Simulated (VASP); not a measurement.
These are r2SCAN meta-GGA, VASP's PBE PAW potentials (set 64) (plane waves; VASP) values and carry that method's errors.

VASP input:

KPOINTS:
```
Automatic
0
G
 9 9 9
```

**INCAR**
```
ISPIN = 2
NSW = 60
ENCUT = 400   # plane-wave cut-off (eV)
IBRION = 2
SYSTEM = Fe3Si
ISIF = 3
LWAVE = .FALSE.
EDIFFG = -0.02   # ionic stop
LMAXMIX = 4
LASPH = .TRUE.   # aspherical one-centre terms
METAGGA = R2SCAN
PREC = Accurate
ALGO = Normal   # blocked Davidson
LREAL = .FALSE.   # projection in real space or not
LMIXTAU = .TRUE.
EDIFF = 1E-6
LORBIT = 10
SIGMA = 0.1   # width (eV)
ISMEAR = 1   # Methfessel-Paxton
LCHARG = .FALSE.
NELM = 100   # most electronic steps
```

**POSCAR**
```
Fe3Si
1.0
  0.0000000000   2.7671601942   2.7671601942
  2.7671601942   0.0000000000   2.7671601942
  2.7671601942   2.7671601942   0.0000000000
Fe Si
3 1
direct
  0.7500000000   0.7500000000   0.7500000000
  0.2500000000   0.2500000000   0.2500000000
  0.5000000000   0.5000000000   0.5000000000
  0.0000000000   0.0000000000   0.0000000000
```

POTCAR, in this order: Fe Si (PBE.64 set). Program: vasp_std. The INCAR's line for the spin-polarised start is left out here.

Output

**OSZICAR**
```
       N       E                     dE             d eps       ncg     rms          rms(c)
DAV:   1     0.152270068714E+03    0.15227E+03   -0.10601E+04  2948   0.138E+03
DAV:   2    -0.482742160315E+02   -0.20054E+03   -0.18986E+03  2945   0.325E+02
DAV:   3    -0.583973150334E+02   -0.10123E+02   -0.95238E+01  3248   0.971E+01
DAV:   4    -0.587100180323E+02   -0.31270E+00   -0.31026E+00  3858   0.150E+01
DAV:   5    -0.587189616860E+02   -0.89437E-02   -0.89399E-02  3601   0.226E+00    0.256E+01
DAV:   6    -0.538586999892E+02    0.48603E+01   -0.57903E+01  3679   0.121E+02    0.166E+01
DAV:   7    -0.526623297636E+02    0.11964E+01   -0.88204E+00  3588   0.597E+01    0.103E+01
DAV:   8    -0.528036202604E+02   -0.14129E+00   -0.18044E+00  4123   0.322E+01    0.699E+00
DAV:   9    -0.526687168722E+02    0.13490E+00   -0.66355E-01  4291   0.224E+01    0.338E+00
DAV:  10    -0.526329504502E+02    0.35766E-01   -0.89621E-02  4058   0.677E+00    0.834E-01
DAV:  11    -0.526351067047E+02   -0.21563E-02   -0.23208E-02  4036   0.217E+00    0.264E-01
DAV:  12    -0.526353155916E+02   -0.20889E-03   -0.12265E-03  3272   0.434E-01    0.136E-01
DAV:  13    -0.526353956810E+02   -0.80089E-04   -0.16239E-04  3663   0.171E-01    0.634E-02
DAV:  14    -0.526354054081E+02   -0.97270E-05   -0.49666E-05  4241   0.104E-01    0.312E-02
DAV:  15    -0.526354028461E+02    0.25619E-05   -0.11564E-05  3868   0.735E-02    0.910E-03
DAV:  16    -0.526354013286E+02    0.15175E-05   -0.17502E-06  2376   0.203E-02    0.506E-03
DAV:  17    -0.526354012410E+02    0.87614E-07   -0.49107E-07  1805   0.124E-02
   1 F= -.52635401E+02 E0= -.52636465E+02  d E =-.526354E+02  mag=     5.8739
       N       E                     dE             d eps       ncg     rms          rms(c)
DAV:   1    -0.537396247129E+02   -0.11042E+01   -0.23618E+01  3000   0.773E+01    0.995E+00
DAV:   2    -0.530370286042E+02    0.70260E+00   -0.93375E+00  3502   0.515E+01    0.938E+00
DAV:   3    -0.529307933805E+02    0.10624E+00   -0.25887E+00  3900   0.401E+01    0.740E+00
DAV:   4    -0.526564376028E+02    0.27436E+00   -0.77719E-01  4119   0.239E+01    0.244E+00
DAV:   5    -0.526589214616E+02   -0.24839E-02   -0.76632E-02  3521   0.424E+00    0.134E+00
DAV:   6    -0.526621123581E+02   -0.31909E-02   -0.38458E-02  4686   0.382E+00    0.903E-01
DAV:   7    -0.526633033127E+02   -0.11910E-02   -0.46306E-03  3226   0.666E-01    0.538E-01
DAV:   8    -0.526634773831E+02   -0.17407E-03   -0.16930E-03  4975   0.128E+00    0.206E-01
DAV:   9    -0.526638970358E+02   -0.41965E-03   -0.11163E-03  4718   0.517E-01    0.707E-02
DAV:  10    -0.526639199568E+02   -0.22921E-04   -0.15690E-04  3604   0.167E-01    0.279E-02
DAV:  11    -0.526639203493E+02   -0.39254E-06   -0.16139E-05  3992   0.755E-02    0.171E-02
DAV:  12    -0.526639203991E+02   -0.49743E-07   -0.10207E-05  4177   0.689E-02    0.996E-03
DAV:  13    -0.526639199992E+02    0.39984E-06   -0.95236E-07  1705   0.223E-02
   2 F= -.52663920E+02 E0= -.52663183E+02  d E =-.285188E-01  mag=     6.8397
       N       E                     dE             d eps       ncg     rms          rms(c)
DAV:   1    -0.528123815811E+02   -0.14846E+00   -0.30419E+00  3010   0.270E+01    0.363E+00
DAV:   2    -0.526998253404E+02    0.11256E+00   -0.10072E+00  3422   0.167E+01    0.330E+00
DAV:   3    -0.526895508392E+02    0.10275E-01   -0.16380E-01  3714   0.101E+01    0.181E+00
DAV:   4    -0.526761113076E+02    0.13440E-01   -0.67231E-02  3857   0.764E+00    0.933E-01
DAV:   5    -0.526740824405E+02    0.20289E-02   -0.93022E-03  3866   0.222E+00    0.302E-01
DAV:   6    -0.526731182252E+02    0.96422E-03   -0.23702E-03  4278   0.607E-01    0.141E-01
DAV:   7    -0.526731465394E+02   -0.28314E-04   -0.20946E-04  3712   0.161E-01    0.729E-02
DAV:   8    -0.526731592583E+02   -0.12719E-04   -0.49089E-05  4932   0.165E-01    0.299E-02
DAV:   9    -0.526731589755E+02    0.28281E-06   -0.20520E-05  3225   0.797E-02    0.105E-02
DAV:  10    -0.526731587593E+02    0.21617E-06   -0.17910E-06  2204   0.175E-02
   3 F= -.52673159E+02 E0= -.52672537E+02  d E =-.377575E-01  mag=     6.6733
       N       E                     dE             d eps       ncg     rms          rms(c)
DAV:   1    -0.526832492776E+02   -0.10090E-01   -0.19612E-01  3010   0.693E+00    0.914E-01
DAV:   2    -0.526761098391E+02    0.71394E-02   -0.66436E-02  3429   0.432E+00    0.850E-01
DAV:   3    -0.526753815451E+02    0.72829E-03   -0.11456E-02  3766   0.268E+00    0.483E-01
DAV:   4    -0.526743719378E+02    0.10096E-02   -0.44964E-03  3882   0.196E+00    0.225E-01
DAV:   5    -0.526742472128E+02    0.12472E-03   -0.58064E-04  3904   0.525E-01    0.792E-02
DAV:   6    -0.526741813717E+02    0.65841E-04   -0.13884E-04  4203   0.138E-01    0.346E-02
DAV:   7    -0.526741834432E+02   -0.20714E-05   -0.10540E-05  3358   0.373E-02    0.181E-02
DAV:   8    -0.526741848420E+02   -0.13988E-05   -0.15176E-06  2100   0.391E-02    0.791E-03
DAV:   9    -0.526741862699E+02   -0.14279E-05   -0.20056E-06  2127   0.172E-02    0.291E-03
DAV:  10    -0.526741863231E+02   -0.53231E-07   -0.23626E-07  1565   0.663E-03
   4 F= -.52674186E+02 E0= -.52673699E+02  d E =-.387851E-01  mag=     6.7065
```

### OUTCAR
```
------------------------ aborting loop because EDIFF is reached ----------------------------------------
  FORCE on cell =-STRESS in cart. coord.  units (eV):
  Direction    XX          YY          ZZ          XY          YZ          ZX
  --------------------------------------------------------------------------------------
  Total       -0.0173150     -0.0173150     -0.0173150     -0.0000000      0.0000000     -0.0000000
  in kB       -0.6225752     -0.6225752     -0.6225752     -0.0000000      0.0000000     -0.0000000
  external PRESSURE =      -0.6225752 kB  Pullay stress =       0.0000000 kB
  volume of cell :       44.56
      direct lattice vectors                 reciprocal lattice vectors
    -0.000000000  2.813867916  2.813867916    -0.177691354  0.177691354  0.177691354
     2.813867916  0.000000000  2.813867916     0.177691354 -0.177691354  0.177691354
     2.813867916  2.813867916  0.000000000     0.177691354  0.177691354 -0.177691354
 POSITION                                       TOTAL-FORCE (eV/Angst)
 -----------------------------------------------------------------------------------
      4.22080      4.22080      4.22080         0.000000      0.000000      0.000000
      1.40693      1.40693      1.40693        -0.000000     -0.000000     -0.000000
      2.81387      2.81387      2.81387        -0.000000     -0.000000     -0.000000
      0.00000      0.00000      0.00000        -0.000000     -0.000000     -0.000000
 -----------------------------------------------------------------------------------
    total drift:                                0.000000      0.000000      0.000000
  FREE ENERGIE OF THE ION-ELECTRON SYSTEM (eV)
  ---------------------------------------------------
  free  energy   TOTEN  =       -52.6741863231 eV

  energy  without entropy=      -52.6727239903  energy(sigma->0) =      -52.67369888

 total charge

# of ion       s       p       d       tot
------------------------------------------
    1        0.455   0.609   6.374   7.438
    2        0.455   0.609   6.374   7.438
    3        0.476   0.585   6.264   7.326
    4        0.699   0.912   0.000   1.611
--------------------------------------------------
tot          2.085   2.716  19.012  23.813

 magnetization (x)

# of ion       s       p       d       tot
------------------------------------------
    1        0.005  -0.041   2.203   2.168
    2        0.005  -0.041   2.203   2.168
    3       -0.009  -0.048   2.677   2.619
    4        0.000  -0.064   0.000  -0.063
--------------------------------------------------
tot          0.002  -0.194   7.084   6.892

 reached required accuracy - stopping structural energy minimisation
```
(Selected blocks of OUTCAR.)

File CONTCAR:
```
Fe3Si
   1.00000000000000
    -0.0000000000000000    2.8138679164285820    2.8138679164285820
     2.8138679164285820    0.0000000000000000    2.8138679164285820
     2.8138679164285820    2.8138679164285820    0.0000000000000000
  Fe              Si
     3     1
Direct
     0.7500000000000000    0.7500000000000000    0.7500000000000000
     0.2500000000000000    0.2500000000000000    0.2500000000000000
     0.5000000000000000    0.5000000000000000    0.5000000000000000
     0.0000000000000000    0.0000000000000000    0.0000000000000000
```

Energy and stress use the plane-wave basis of the starting cell. The run has a spin-polarised start.

The structure comes from a computed database's Fe3Si entry (Fm-3m); how it stands against other phases isn't given here. This run relaxes it. Symmetry was kept, so distortions that lower it aren't found.
